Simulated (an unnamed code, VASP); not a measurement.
# BeSnO2 (CuAu-ordered zincblende type (invented)): VASP beside the unnamed code

Aim: how closely do two programs agree when they are given the same cell, functional and k mesh? The cell is generated by rule, not measured, and may not be a known phase. The cell is taken from a series of runs on this material, whose earlier steps may have relaxed, scaled, displaced or heated it; both programs get it as it stands.

Method: plane waves, with VASP 6.6.1 beside it; PBEsol, in the unnamed code.

## (1) Starting point

Symmetry: P-4m2, No. 115, tetragonal system. Conventional cell: a = 2.938 Å, b = 2.938 Å, c = 5.216 Å, α = 90.00°, β = 90.00°, γ = 90.00°. Be has 4 O at 1.69 Å nearest. Sn has 4 O at 2.30 Å nearest. Nearest to O lie 2 Be at 1.69 Å and 2 Sn at 2.30 Å. Farther neighbours and most contacts between anions are not listed.

## (2) VASP: relaxation of cell and atoms, PBEsol

The relaxed volume is the usual yardstick between codes: in a stiff, nearly cubic crystal its relative difference is about their pressure difference at one cell divided by the bulk modulus.

Lines of VASP's logs that name or quote its potential files are left out.

The input, INCAR:

```
SYSTEM = BeSnO2
PREC     = Accurate       ! precision mode
ENCUT    = 600            ! plane-wave cutoff, eV
EDIFF    = 1E-6           ! SCF threshold, eV
ISMEAR   = 0              ! smearing method
SIGMA    = 0.1            ! smearing width, eV
LREAL    = .False.        ! projectors in reciprocal space
LASPH    = .True.         ! aspherical terms in the spheres
NELM     = 80             ! most SCF steps
ALGO     = Fast           ! electronic algorithm
ISIF     = 3              ! what is computed and relaxed
LWAVE    = .False.        ! write WAVECAR
LCHARG   = .False.        ! write CHGCAR
GGA      = PS             ! functional
IBRION   = 2              ! ionic algorithm
NSW      = 100            ! ionic steps
EDIFFG   = -0.005         ! ionic threshold
```

The input, POSCAR:

```
BeSnO2
1.0
    2.9382156821      0.0000000000      0.0000000000
    0.0000000000      2.9382156821      0.0000000000
    0.0000000000      0.0000000000      5.2161888589
Be Sn O
1 1 2
Direct
    0.0000000000      0.0000000000      0.0000000000
    0.5000000000      0.5000000000      0.5000000000
    0.0000000000      0.5000000000      0.1616828310
    0.5000000000      0.0000000000      0.8383171690
```

The input, KPOINTS:

```
Automatic mesh
0
Gamma
  14 14 8
  0 0 0
```

Potentials, in the order of the species: Be, Sn_d and O (PBE family, release 64).

Run with:

```bash
$ mpirun -np 1 vasp_std > vasp.out
```

Numbers of over 12 decimals in the logs are rounded to 6 here.

What it wrote:

```text
[banner, memory and clock lines left out]
POSCAR found type information on POSCAR BeSnO
 POSCAR found :  3 types and       4 ions
|                                                                             |
|                                                                             |
|     You enforced a specific xc type in the INCAR file but a different       |
|     [... a line on the potential file left out ...]
|     I HOPE YOU KNOW WHAT YOU ARE DOING!                                     |
|                                                                             |

 LDA part: xc-table for (Slater+PW92), standard interpolation
 POSCAR, INCAR and KPOINTS ok, starting setup
 FFT: planning ... GRIDC
 FFT: planning ... GRID_SOFT
 FFT: planning ... GRID
 WAVECAR not read
 entering main loop
N       E                     dE             d eps       ncg     rms          rms(c)
DAV:   1     0.277431630912E+03    0.27743E+03   -0.16591E+04  6546   0.246E+03
DAV:   2     0.394096032643E+01   -0.27349E+03   -0.26404E+03  7240   0.531E+02
DAV:   3    -0.274302087579E+02   -0.31371E+02   -0.30650E+02  7622   0.166E+02
DAV:   4    -0.285028125276E+02   -0.10726E+01   -0.10694E+01  8160   0.309E+01
DAV:   5    -0.285208667817E+02   -0.18054E-01   -0.18050E-01  8100   0.423E+00    0.102E+01
RMM:   6    -0.249925297713E+02    0.35283E+01   -0.11379E+01  7480   0.219E+01    0.356E+00
RMM:   7    -0.249797378706E+02    0.12792E-01   -0.10119E+00  7743   0.797E+00    0.219E+00
RMM:   8    -0.249556440607E+02    0.24094E-01   -0.38579E-01  7343   0.449E+00    0.676E-01
RMM:   9    -0.249545791477E+02    0.10649E-02   -0.10546E-01  8306   0.204E+00    0.263E-01
RMM:  10    -0.249559786992E+02   -0.13996E-02   -0.10357E-02  8790   0.786E-01    0.303E-01
RMM:  11    -0.249573665662E+02   -0.13879E-02   -0.12219E-02  7184   0.680E-01    0.323E-01
RMM:  12    -0.249548064801E+02    0.25601E-02   -0.19996E-03  7632   0.415E-01    0.196E-01
RMM:  13    -0.249547310026E+02    0.75478E-04   -0.59113E-04  8265   0.180E-01    0.185E-01
RMM:  14    -0.249551465917E+02   -0.41559E-03   -0.31038E-04  7487   0.152E-01    0.237E-01
RMM:  15    -0.249540753889E+02    0.10712E-02   -0.33849E-03  9333   0.467E-01    0.171E-02
RMM:  16    -0.249540758268E+02   -0.43795E-06   -0.55392E-05  7410   0.652E-02    0.902E-03
RMM:  17    -0.249540746429E+02    0.11840E-05   -0.15831E-05  7425   0.329E-02    0.695E-03
RMM:  18    -0.249540735995E+02    0.10434E-05   -0.54143E-06  5935   0.181E-02    0.369E-03
RMM:  19    -0.249540735941E+02    0.54242E-08   -0.30517E-06  5627   0.135E-02
   1 F= -.24954074E+02 E0= -.24951180E+02  d E =-.249541E+02
[...]
2 F= -.24954144E+02 E0= -.24951269E+02  d E =-.707552E-04
[...]
3 F= -.24954154E+02 E0= -.24951274E+02  d E =-.807341E-04
[...]
4 F= -.24954154E+02 E0= -.24951273E+02  d E =-.805711E-04
[...]
5 F= -.24954154E+02 E0= -.24951274E+02  d E =-.808755E-04
       N       E                     dE             d eps       ncg     rms          rms(c)
DAV:   1    -0.249541559844E+02   -0.12076E-05   -0.87713E-04  6908   0.232E-01    0.576E-03
RMM:   2    -0.249541569069E+02   -0.92243E-06   -0.17800E-05  6459   0.374E-02    0.245E-03
RMM:   3    -0.249541567975E+02    0.10937E-06   -0.24935E-06  4809   0.144E-02
   6 F= -.24954157E+02 E0= -.24951275E+02  d E =-.232791E-05
[... lines that VASP prints between these steps are left out, but for these:]
 ZBRENT: interpolating
 ZBRENT: interpolating
 ZBRENT: accuracy reached
 reached required accuracy - stopping structural energy minimisation
```

Hardware: 1 MPI rank of an x86-64 processor (model not recorded), shared host.

From OUTCAR (step 2):

```text
 ion  position               nearest neighbor table
   1  0.000  0.000  0.000-   3 1.69   4 1.69   3 1.69   4 1.69
   2  0.500  0.500  0.500-   3 2.30   4 2.30   4 2.30   3 2.30
   3  0.000  0.500  0.162-   1 1.69   1 1.69   2 2.30   2 2.30
   4  0.500  0.000  0.838-   1 1.69   1 1.69   2 2.30   2 2.30

----------------------------------------------------------------------------------------

  volume of cell :      45.0319

  direct lattice vectors                    reciprocal lattice vectors
     2.938215682  0.000000000  0.000000000     0.340342612  0.000000000  0.000000000
     0.000000000  2.938215682  0.000000000     0.000000000  0.340342612  0.000000000
     0.000000000  0.000000000  5.216188859     0.000000000  0.000000000  0.191710850

 Following reciprocal coordinates:
            Coordinates               Weight
  0.000000  0.000000  0.000000      1.000000
  0.071429  0.000000  0.000000      4.000000
  0.142857  0.000000  0.000000      4.000000
  0.214286  0.000000  0.000000      4.000000
  0.285714  0.000000  0.000000      4.000000
  0.357143  0.000000  0.000000      4.000000
  0.428571  0.000000  0.000000      4.000000
  0.500000  0.000000  0.000000      2.000000
  0.071429  0.071429  0.000000      4.000000
  0.142857  0.071429  0.000000      8.000000
  0.214286  0.071429  0.000000      8.000000
  0.285714  0.071429  0.000000      8.000000
  0.357143  0.071429  0.000000      8.000000
  0.428571  0.071429  0.000000      8.000000
  0.500000  0.071429  0.000000      4.000000
  0.142857  0.142857  0.000000      4.000000
  0.214286  0.142857  0.000000      8.000000
  0.285714  0.142857  0.000000      8.000000
  0.357143  0.142857  0.000000      8.000000
  0.428571  0.142857  0.000000      8.000000
  0.500000  0.142857  0.000000      4.000000
  0.214286  0.214286  0.000000      4.000000
[...]
band No.  band energies     occupation
      1     -14.5834      2.00000
      2     -14.5199      2.00000
      3     -14.3732      2.00000
      4     -14.2291      2.00000
      5     -14.1867      2.00000
      6     -11.1710      2.00000
      7     -10.7329      2.00000
      8      -0.2520      2.00000
      9       0.6375      2.00000
     10       1.2220      2.00000
     11       2.2540      2.00000
     12       3.5387      2.00000
     13       5.0058      2.00000
     14       6.9926      1.90344
     15       7.7548      0.00000
     16      13.1888      0.00000
     17      15.0766      0.00000
     18      16.6525      0.00000

 k-point    15 :       0.5000    0.0714    0.0000
  band No.  band energies     occupation
      1     -14.5708      2.00000
      2     -14.5394      2.00000
      3     -14.3807      2.00000
      4     -14.2214      2.00000
      5     -14.1759      2.00000
      6     -11.0384      2.00000
      7     -10.8114      2.00000
      8       0.0610      2.00000
      9       0.7012      2.00000
     10       1.0666      2.00000
     11       1.8114      2.00000
     12       3.5743      2.00000
     13       4.9918      2.00000
     14       7.3038      0.00614
     15       7.3801      0.00013
     16      13.3892      0.00000
     17      14.8452      0.00000
     18      16.8039      0.00000

 k-point    16 :       0.1429    0.1429    0.0000
  band No.  band energies     occupation
      1     -14.7142      2.00000
      2     -14.4063      2.00000
      3     -14.2796      2.00000
      4     -14.2721      2.00000
      5     -14.2609      2.00000
      6     -11.9369      2.00000
      7     -10.6430      2.00000
      8      -2.0980      2.00000
      9       1.7956      2.00000
     10       2.5326      2.00000
     11       3.4315      2.00000
     12       3.9096      2.00000
     13       4.9674      2.00000
     14       6.1284      2.00000
     15      10.3300      0.00000
     16      12.6930      0.00000
     17      14.3195      0.00000
     18      15.7466      0.00000

 k-point    17 :       0.2143    0.1429    0.0000
  band No.  band energies     occupation
      1     -14.6486      2.00000
      2     -14.3789      2.00000
      3     -14.3268      2.00000
      4     -14.3112      2.00000
      5     -14.2573      2.00000
      6     -11.7662      2.00000
      7     -10.6084      2.00000
      8      -1.7544      2.00000
      9       1.4824      2.00000
     10       2.4564      2.00000
     11       2.9792      2.00000
     12       3.9194      2.00000
     13       4.8479      2.00000
     14       6.2895      2.00000
     15       9.9611      0.00000
     16      12.2264      0.00000
     17      14.3254      0.00000
     18      16.0586      0.00000

 [... further k-points ...]

------------------------ aborting loop because EDIFF is reached ----------------------------------------

  FORCE on cell =-STRESS in cart. coord.  units (eV):
  Direction    XX          YY          ZZ          XY          YZ          ZX
  --------------------------------------------------------------------------------------
  augment   190.74142   190.74142   194.42931    -0.00000    -0.00000     0.00000
  -------------------------------------------------------------------------------------
  Total       -0.0034805     -0.0034805      0.0052116      0.0000000      0.0000000      0.0000000
  in kB       -0.1235897     -0.1235897      0.1850592      0.0000000      0.0000000      0.0000000
  external PRESSURE =      -0.0207067 kB  Pullay stress =       0.0000000 kB

 VOLUME and BASIS-vectors are now :
 -----------------------------------------------------------------------------
  energy-cutoff  :      600.00
  volume of cell :       45.12
      direct lattice vectors                 reciprocal lattice vectors
     2.939761642  0.000000000  0.000000000     0.340163633 -0.000000000 -0.000000000
    -0.000000000  2.939761642 -0.000000000     0.000000000  0.340163633  0.000000000
     0.000000000 -0.000000000  5.220889356     0.000000000  0.000000000  0.191538248

 POSITION                                       TOTAL-FORCE (eV/Angst)
 -----------------------------------------------------------------------------------
      0.00000      2.93976     -0.00000        -0.000000     -0.000000     -0.000000
      1.46988      1.46988      2.61044         0.000000      0.000000     -0.000000
      0.00000      1.46988      0.84461         0.000000     -0.000000      0.001668
      1.46988     -0.00000      4.37628        -0.000000      0.000000     -0.001668
 -----------------------------------------------------------------------------------
    total drift:                                0.000000      0.000000     -0.000000

  FREE ENERGIE OF THE ION-ELECTRON SYSTEM (eV)
  ---------------------------------------------------
  free  energy   TOTEN  =       -24.9541567975 eV

  energy  without entropy=      -24.9483938308  energy(sigma->0) =      -24.95127531

 reached required accuracy - stopping structural energy minimisation

[... 7 further parts left out ...]
```

CONTCAR:

```
BeSnO2
   1.00000000000000
     2.9397616422318222    0.0000000000000000    0.0000000000000000
    -0.0000000000000000    2.9397616422318222   -0.0000000000000000
     0.0000000000000000   -0.0000000000000000    5.2208893555557152
  Be              Sn              O
     1     1     2
Direct
     0.0000000000000000    1.0000000000000000    0.0000000000000000
     0.5000000000000000    0.5000000000000000    0.5000000000000000
     0.0000000000000000    0.5000000000000000    0.1617757746600393
     0.5000000000000000    0.0000000000000000    0.8382242253399605
```

(Part 1 of 2 ends here.)

[Lines on the potential files, build, host, timing and source positions are cut from VASP's logs without a mark.]

[Logs are printed without paths, hosts, clocks, repeated set-up lines and the standing remarks that a program may print on its own settings, such as how far it seeks lower states.]

[Hosts, paths, dates, database ids (printed as entryN), source tags and the programs' standing remarks are cut or masked in the printed files.]

[VASP runs that did not converge can be left out without a line of their own.]
